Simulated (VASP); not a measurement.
# Si (Fd-3m) in VASP: single point with PBE

Aim: the single point of Si with PBE.

Everything below comes from runs of VASP 6.6.1. Logs are shortened: lines on timing, memory, paths and dates and some standing lists are left out, and cuts for length are marked.

**1. The cell of the first run**

Symmetry: Fd-3m, No. 227, cubic system. Conventional cell: a = 5.470 Å, b = 5.470 Å, c = 5.470 Å, α = 90.00°, β = 90.00°, γ = 90.00°. Within 3.1 Å of Si (site symmetry -43m) lie 4 Si at 2.37 Å.

**2. Single point, PBE**

Contents of INCAR:

```
SYSTEM = Si
PREC = Accurate
ENCUT = 500
EDIFF = 1E-6
ISMEAR = 0
SIGMA = 0.02
LREAL = .False.
LASPH = .True.
NELM = 120
ALGO = Normal
ISIF = 2
LWAVE = .False.
LCHARG = .False.
GGA = PE
NBANDS = 16
GGA_COMPAT = .False.
```

Contents of KPOINTS:

```
regular mesh
0
Gamma
  8 8 6
  0 0 0
```

Contents of POSCAR:

```
Si
1.0
    3.8676348683      0.0000000000      0.0000000000
    0.0000000000      3.8676348683      0.0000000000
    0.0000000000      0.0000000000      5.4696616703
Si
4
Direct
    0.0000000000      0.0000000000      0.0000000000
    0.0000000000      0.5000000000      0.2500000000
    0.5000000000      0.5000000000      0.5000000000
    0.5000000000      1.0000000000      0.7500000000
```

Potentials or basis: VASP PAW PBE potentials, release 64 (Si).

On the command line:

```sh
$ cat potpaw_PBE.64/Si/POTCAR > POTCAR
$ mpirun -np 1 vasp_std > vasp.out
```

OUTCAR:

```text
SYSTEM = Si
   PREC = Accurate
   ENCUT = 500
   EDIFF = 1E-6
   ISMEAR = 0
   LREAL = .False.
   LASPH = .True.
   NELM = 120
   ISIF = 2
   GGA = PE

 ion  position               nearest neighbor table
   1  0.000  0.000  0.000-   2 2.37   4 2.37   2 2.37   4 2.37
   2  0.000  0.500  0.250-   1 2.37   3 2.37   1 2.37   3 2.37
   3  0.500  0.500  0.500-   2 2.37   4 2.37   4 2.37   2 2.37
   4  0.500  0.000  0.750-   1 2.37   3 2.37   3 2.37   1 2.37

  LATTYP: Found a simple tetragonal cell.
 ALAT       =     3.8676348683
 C/A-ratio  =     1.4142135586

  Lattice vectors:

 A1 = (   3.8676348683,   0.0000000000,   0.0000000000)
 A2 = (   0.0000000000,   3.8676348683,   0.0000000000)
 A3 = (   0.0000000000,   0.0000000000,   5.4696616703)

Analysis of symmetry for initial positions (statically):
=====================================================================
 Subroutine PRICEL returns following result:

  LATTYP: Found a face centered cubic cell.
 ALAT       =     5.4696616777

  Lattice vectors:

 A1 = (  -1.9338174341,  -1.9338174341,  -2.7348308351)
 A2 = (   1.9338174342,  -1.9338174342,  -2.7348308351)
 A3 = (   0.0000000000,  -3.8676348683,   0.0000000000)

   2 primitive cells build up your supercell.

 Routine SETGRP: Setting up the symmetry group for a
 simple tetragonal supercell.

 Subroutine GETGRP returns: Found 16 space group operations
 (whereof  8 operations were pure point group operations)
 out of a pool of 16 trial point group operations.

The static configuration has the point symmetry D_2d.
 The point group associated with its full space group is D_4h.

Analysis of symmetry for dynamics (positions and initial velocities):
=====================================================================
 Subroutine PRICEL returns following result:

  LATTYP: Found a face centered cubic cell.
 ALAT       =     5.4696616777

  Lattice vectors:

 A1 = (  -1.9338174341,  -1.9338174341,  -2.7348308351)
 A2 = (   1.9338174342,  -1.9338174342,  -2.7348308351)
 A3 = (   0.0000000000,  -3.8676348683,   0.0000000000)

   2 primitive cells build up your supercell.

 Routine SETGRP: Setting up the symmetry group for a
 simple tetragonal supercell.

 Subroutine GETGRP returns: Found 16 space group operations
 (whereof  8 operations were pure point group operations)
 out of a pool of 16 trial point group operations.

The dynamic configuration has the point symmetry D_2d.
 The point group associated with its full space group is D_4h.

 Subroutine INISYM returns: Found 16 space group operations
 (whereof  8 operations are pure point group operations),
 and found     2 'primitive' translations

----------------------------------------------------------------------------------------

                                     Primitive cell

  volume of cell :      40.9092

  direct lattice vectors                    reciprocal lattice vectors
    -1.933817434 -1.933817434 -2.734830835    -0.258555948 -0.000000000 -0.182826665
     1.933817434 -1.933817434 -2.734830835     0.258555948 -0.000000000 -0.182826665
     0.000000000 -3.867634868  0.000000000    -0.000000000 -0.258555948  0.182826665

  length of vectors
     3.867634863  3.867634863  3.867634868     0.316665072  0.316665072  0.316665072

  position of ions in fractional coordinates (direct lattice)
     0.000000000  0.000000000  0.000000000
     0.750000000  0.750000000  0.750000000

  ion indices of the primitive-cell ions
   primitive index   ion index
                 1           1
                 2           2

----------------------------------------------------------------------------------------

 KPOINTS: regular mesh

Automatic generation of k-mesh.
 Grid dimensions read from file:
 generate k-points for:    8    8    6

 Generating k-lattice:

  Cartesian coordinates                     Fractional coordinates (reciprocal lattice)
     0.032319494  0.000000000  0.000000000     0.125000000  0.000000000  0.000000000
     0.000000000  0.032319494  0.000000000     0.000000000  0.125000000  0.000000000
     0.000000000  0.000000000  0.030471111     0.000000000  0.000000000  0.166666667

  Length of vectors
     0.032319494  0.032319494  0.030471111

  Shift w.r.t. Gamma in fractional coordinates (k-lattice)
     0.000000000  0.000000000  0.000000000

 Subroutine IBZKPT returns following result:
 ===========================================

 Found     60 irreducible k-points:

 Following reciprocal coordinates:
            Coordinates               Weight
  0.000000  0.000000  0.000000      1.000000
  0.125000  0.000000  0.000000      4.000000
  0.250000  0.000000  0.000000      4.000000
  0.375000  0.000000  0.000000      4.000000
  0.500000  0.000000  0.000000      2.000000
  0.125000  0.125000  0.000000      4.000000
[... 16 lines left out ...]
  0.375000  0.125000  0.166667     16.000000
  0.500000  0.125000  0.166667      8.000000
 [... further k-points ...]
   k-points           NKPTS =     60   k-points in BZ     NKDIM =     60   number of bands    NBANDS=     16
   number of dos      NEDOS =    301   number of ions     NIONS =      4
   total plane-waves  NPLWV =  31360
   dimension x,y,z NGX =    28 NGY =   28 NGZ =   40
   dimension x,y,z NGXF=    56 NGYF=   56 NGZF=   80
   ions per type =               4
   NGX,Y,Z   is equivalent  to a cutoff of  12.04, 12.04, 12.16 a.u.
   NGXF,Y,Z  is equivalent  to a cutoff of  24.07, 24.07, 24.32 a.u.
 SYSTEM =  Si
   PREC   = accura    normal or accurate (medium, high low for compatibility)
   ISTART =      0    job   : 0-new  1-cont  2-samecut
   ICHARG =      2    charge: 1-file 2-atom 10-const
   ISPIN  =      1    spin polarized calculation?
   LNONCOLLINEAR =      F non collinear calculations
   LSORBIT =      F    spin-orbit coupling
   LASPH  =      T    aspherical Exc in radial PAW
   ENCUT  =  500.0 eV  36.75 Ry    6.06 a.u.   7.05  7.05  9.97*2*pi/ulx,y,z
   NELM   =    120;   NELMIN=  2; NELMDL= -5     # of ELM steps
   EDIFF  = 0.1E-05   stopping-criterion for ELM
   LREAL  =      F    real-space projection
   EDIFFG = 0.1E-04   stopping-criterion for IOM
   NSW    =      0    number of steps for IOM
   IBRION =     -1    ionic relax: 0-MD 1-quasi-New 2-CG
   NFREE  =      0    steps in history (QN), initial steepest desc. (CG)
   ISIF   =      2    stress and relaxation
   ISYM   =      2    0-nonsym 1-usesym 2-fastsym
   POTIM  = 0.5000    time-step for ionic-motion
   TEBEG  =    0.0;   TEEND  =   0.0 temperature during run
   PSTRESS=    0.0 pullay stress
   NELECT =      16.0000    total number of electrons
   NUPDOWN=      -1.0000    fix difference up-down
   EMIN   =  10.00;   EMAX   =-10.00  energy-range for DOS
   EFERMI =   0.00;   METHOD = LEGACY
   ISMEAR =     0;   SIGMA  =   0.02  broadening in eV -4-tet -1-fermi 0-gaus
   EFERMI_NEDOS =   21; number of points for ismear=-14 and -15
   IALGO  =     38    algorithm
   IMIX   =      4    mixing-type and parameters
     AMIX     =   0.40;   BMIX     =  1.00
     AMIX_MAG =   1.60;   BMIX_MAG =  1.00
  volume/ion in A,a.u.               =      20.45       138.03
  Fermi-wavevector in a.u.,A,eV,Ry     =   0.950235  1.795684 12.285334  0.902947
  Thomas-Fermi vector in A             =   2.078593
   LORBIT       =      0    0 simple, 1 ext, 2 COOP (PROOUT), +10 PAW based schemes
   GGA     = PE    functional components
   LHFCALC =     F    Hartree Fock is set to
   AEXX    =    0.0000 exact exchange contribution
   IVDW    =     0    specifies the selected vdW correction
   LEPSILON=     F    determine dielectric tensor
   LRPA    =     F    only Hartree local field effects (RPA)
 non-spin polarized calculation
 Gauss-broadening in eV      SIGMA  =   0.02
  energy-cutoff  :      500.00
  volume of cell :       81.82
 maximum number of plane-waves:      2112
   NGX = 15   NGY = 15   NGZ = 19

 number of electron      15.9999996 magnetization

 Free energy of the ion-electron system (eV)
  ---------------------------------------------------
  ext. energy  EPLUGINS =         0.00000000
  ---------------------------------------------------
  free energy    TOTEN  =       -21.69721492 eV

  energy without entropy =      -21.69721492  energy(sigma->0) =      -21.69721492

 E-fermi :   5.7180     XC(G=0):  -9.3254

 val. band max:        5.6111372474   @ k =   0.0000   0.0000   0.0000
 cond. band min:       6.2219932341   @ k =   0.0000   0.0000   0.1667
 fundamental gap:      0.6108559867
 Fermi energy:         5.7180001184

 k-point     1 :       0.0000    0.0000    0.0000
  band No.  band energies     occupation
      1      -6.2001      2.00000
      2      -2.1335      2.00000
      3      -2.1335      2.00000
      4       2.8184      2.00000
      5       2.8184      2.00000
      6       5.6111      2.00000
[... 8 lines left out ...]
     15      13.3201      0.00000
     16      13.3237      0.00000

 k-point     2 :       0.1250    0.0000    0.0000
  band No.  band energies     occupation
      1      -6.0662      2.00000
      2      -2.2051      2.00000
      3      -1.9876      2.00000
      4       2.1637      2.00000
      5       2.9254      2.00000
      6       4.5616      2.00000
[... 8 lines left out ...]
     15      12.7302      0.00000
     16      13.1908      0.00000

 k-point     3 :       0.2500    0.0000    0.0000
  band No.  band energies     occupation
      1      -5.6698      2.00000
      2      -2.5483      2.00000
      3      -1.5513      2.00000
      4       1.4130      2.00000
      5       2.9369      2.00000
      6       3.2367      2.00000
[... 8 lines left out ...]
     15      11.9674      0.00000
     16      12.9899      0.00000
[... 362 lines left out ...]
 k-point    23 :       0.3750    0.1250    0.1667
  band No.  band energies     occupation
      1      -4.7962      2.00000
      2      -3.2511      2.00000
      3      -1.0439      2.00000
      4       0.8031      2.00000
      5       1.8741      2.00000
      6       3.2688      2.00000
[... 8 lines left out ...]
     15      11.9460      0.00000
     16      12.2460      0.00000

 k-point    24 :       0.5000    0.1250    0.1667
  band No.  band energies     occupation
      1      -4.0018      2.00000
      2      -4.0018      2.00000
      3      -0.3325      2.00000
      4      -0.3325      2.00000
      5       2.5441      2.00000
      6       2.5441      2.00000
[... 8 lines left out ...]
     15      11.1847      0.00000
     16      11.1847      0.00000

 [... further k-points ...]

------------------------ aborting loop because EDIFF is reached ----------------------------------------

  FORCE on cell =-STRESS in cart. coord.  units (eV):
  Direction    XX          YY          ZZ          XY          YZ          ZX
  --------------------------------------------------------------------------------------
  -------------------------------------------------------------------------------------
  Total       -0.0150142     -0.0150142     -0.0411270      0.0000000      0.0000000      0.0000000
  in kB       -0.2940089     -0.2940089     -0.8053526      0.0000000      0.0000000      0.0000000
  external PRESSURE =      -0.4644568 kB  Pullay stress =       0.0000000 kB

 VOLUME and BASIS-vectors are now :
 -----------------------------------------------------------------------------
  energy-cutoff  :      500.00
  volume of cell :       81.82
      direct lattice vectors                 reciprocal lattice vectors
     3.867634868  0.000000000  0.000000000     0.258555948  0.000000000  0.000000000
     0.000000000  3.867634868  0.000000000     0.000000000  0.258555948  0.000000000
     0.000000000  0.000000000  5.469661670     0.000000000  0.000000000  0.182826665

 POSITION                                       TOTAL-FORCE (eV/Angst)
 -----------------------------------------------------------------------------------
      0.00000      0.00000      0.00000        -0.000000     -0.000000     -0.000000
      0.00000      1.93382      1.36742        -0.000000      0.000000      0.000000
      1.93382      1.93382      2.73483        -0.000000     -0.000000      0.000000
      1.93382      0.00000      4.10225         0.000000      0.000000      0.000000
 -----------------------------------------------------------------------------------
    total drift:                               -0.000000      0.000000      0.000000

  FREE ENERGIE OF THE ION-ELECTRON SYSTEM (eV)
  ---------------------------------------------------
  free  energy   TOTEN  =       -21.6972149189 eV

  energy  without entropy=      -21.6972149189  energy(sigma->0) =      -21.69721492
```

Run time: 35 s. Hardware: 1 thread of Intel Xeon (Emerald Rapids), shared host; peak memory 0.2 GiB.

What came out:

```yaml
Free_energy: -21.6972 eV
Pressure: 0.0 GPa
Band_gap_on_the_k_mesh: 0.61 eV
```

Levels at points of the mesh, in eV from the valence-band top:
```
           k point  band 4  band 5  band 6  band 7  band 8  band 9  band 10  band 11  band 12  band 13
(0.00, 0.00, 0.00)   -2.79   -2.79    0.00    0.00    0.00    0.75     0.75     2.56     2.56     2.56
(0.50, 0.00, 0.00)   -5.44   -3.67   -3.67   -1.30   -1.30    2.44     2.44     4.75     4.75     5.08
(0.50, 0.50, 0.00)   -7.74   -2.79   -2.79   -2.79   -2.79    0.75     0.75     0.75     0.75     9.93
(0.00, 0.00, 0.50)   -3.52   -1.85   -1.85   -1.85   -1.85    1.15     1.15     3.14     3.14     5.69
(0.50, 0.00, 0.50)   -6.87   -1.18   -1.18   -1.18   -1.18    1.46     1.46     3.35     3.35     3.35
(0.50, 0.50, 0.50)   -7.59   -3.76   -3.76   -3.76   -3.76    4.27     4.27     4.27     4.27     4.93
```
